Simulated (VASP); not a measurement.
Output of a VASP run:

OSZICAR:
```
       N       E                     dE             d eps       ncg     rms          rms(c)
DAV:   1     0.261346726201E+02    0.26135E+02   -0.33705E+03   560   0.783E+02
DAV:   2    -0.608809629389E+01   -0.32223E+02   -0.31604E+02   712   0.103E+02
DAV:   3    -0.725824254653E+01   -0.11701E+01   -0.11701E+01   664   0.264E+01
DAV:   4    -0.726218293395E+01   -0.39404E-02   -0.39404E-02   896   0.179E+00
DAV:   5    -0.726218871851E+01   -0.57846E-05   -0.57846E-05   704   0.482E-02    0.305E+00
DAV:   6    -0.699905422575E+01    0.26313E+00   -0.55894E-01   600   0.351E+00    0.197E+00
DAV:   7    -0.695723192772E+01    0.41822E-01   -0.24938E-01   720   0.256E+00    0.979E-01
DAV:   8    -0.695815147202E+01   -0.91954E-03   -0.12656E-02   648   0.866E-01    0.220E-01
DAV:   9    -0.695813206468E+01    0.19407E-04   -0.13391E-04   800   0.921E-02    0.140E-01
DAV:  10    -0.695819135225E+01   -0.59288E-04   -0.25955E-04   736   0.102E-01    0.362E-02
DAV:  11    -0.695818330910E+01    0.80431E-05   -0.39116E-05   648   0.309E-02    0.166E-02
DAV:  12    -0.695818351067E+01   -0.20157E-06   -0.70691E-06   744   0.146E-02    0.307E-03
DAV:  13    -0.695818343076E+01    0.79917E-07   -0.11042E-07   664   0.266E-03
   1 F= -.69581834E+01 E0= -.69581834E+01  d E =0.000000E+00
```

### OUTCAR
```
------------------------ aborting loop because EDIFF is reached ----------------------------------------
  FORCE on cell =-STRESS in cart. coord.  units (eV):
  Direction    XX          YY          ZZ          XY          YZ          ZX
  --------------------------------------------------------------------------------------
  Total        0.0068859      0.0068859      0.0068859      0.0000000      0.0000000     -0.0000000
  in kB        0.2572340      0.2572340      0.2572340      0.0000000      0.0000000     -0.0000000
  external PRESSURE =       0.2572340 kB  Pullay stress =       0.0000000 kB
  volume of cell :       42.89
      direct lattice vectors                 reciprocal lattice vectors
     0.000000000  2.778243592  2.778243592    -0.179969820  0.179969820  0.179969820
     2.778243592  0.000000000  2.778243592     0.179969820 -0.179969820  0.179969820
     2.778243592  2.778243592  0.000000000     0.179969820  0.179969820 -0.179969820
 POSITION                                       TOTAL-FORCE (eV/Angst)
 -----------------------------------------------------------------------------------
      0.00000      0.00000      0.00000        -0.000000      0.000000     -0.000000
      2.77824      2.77824      2.77824         0.000000     -0.000000      0.000000
 -----------------------------------------------------------------------------------
    total drift:                               -0.000000     -0.000000      0.000000
  FREE ENERGIE OF THE ION-ELECTRON SYSTEM (eV)
  ---------------------------------------------------
  free  energy   TOTEN  =        -6.9581834308 eV

  energy  without entropy=       -6.9581834308  energy(sigma->0) =       -6.95818343

 total charge

# of ion       s       p       d       tot
------------------------------------------
    1        0.133   0.108   0.029   0.271
    2        1.432   2.487   0.010   3.930
--------------------------------------------------
tot          1.566   2.595   0.039   4.200
```
(Selected blocks of OUTCAR.)

**POSCAR**
```
MgSe
1
    0.0000000000     2.7782435917     2.7782435917
    2.7782435917     0.0000000000     2.7782435917
    2.7782435917     2.7782435917     0.0000000000
Mg Se
1 1
Direct
  0.0000000000   0.0000000000   0.0000000000
  0.5000000000   0.5000000000   0.5000000000
```

Problem. Write an INCAR and KPOINTS that could have produced this output.

Solution. Several could match; the one computed here: the input of the run itself, RPBE GGA, plane waves, VASP's PBE PAW potentials (set 64).

**INCAR**
```
ALGO = Normal
EDIFF = 1E-7
ENCUT = 520
GGA = RP
ISIF = 2
ISMEAR = -5
LASPH = .True.
LCHARG = .True.
LMAXMIX = 4
LORBIT = 11
LREAL = .False.
LWAVE = .False.
NEDOS = 601
NELM = 100
PREC = Accurate
SYSTEM = MgSe
```

KPOINTS:
```
Automatic mesh
0
Gamma
9 9 9
0 0 0
```

POTCAR, in this order: Mg Se (PBE.64 set). Program: vasp_std.

The compound is MgSe in the rock salt structure. It was relaxed first, which changed the volume by +5 %.
